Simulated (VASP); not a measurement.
Si, 1 atom in the cell. It takes space group Pm-3m (No. 221, cubic). The conventional cell has a = 2.153 Å, b = 2.153 Å, c = 2.153 Å, α = 90.00°, β = 90.00°, γ = 90.00°. Si (site symmetry m-3m) has 6 Si at 2.15 Å as nearest neighbours. This isn't the form of Si at room conditions, which is diamond.

```yaml
Program: VASP 6.6.1
Task: single point
Functional: PBE
Potentials_or_basis: VASP PAW PBE potentials, release 64 (Si)
Cutoff: 520 eV
k_mesh: 17 × 17 × 17
Occupations: fermi-dirac, width 0.05 eV
Spin: no spin polarisation
Dipole_correction: no
Further_INCAR_settings: ALGO = Normal; EDIFF = 1e-07; NBANDS = 8
```

Potentials or basis: VASP PAW PBE potentials, release 64 (Si).

Run with:

```sh
$ cat potpaw_PBE.64/Si/POTCAR > POTCAR
$ mpirun -np 1 vasp_std > vasp.out
```

Hardware: 1 thread of Intel(R) Xeon(R) 6975P-C (Granite Rapids) (shared host).

Q: Estimate the wall time of this run.

A: It took 2.3 s on 1 thread of Intel(R) Xeon(R) 6975P-C (Granite Rapids), on a shared host, peak memory 0.11 GiB. Counts: scf iterations 10, k points 165.
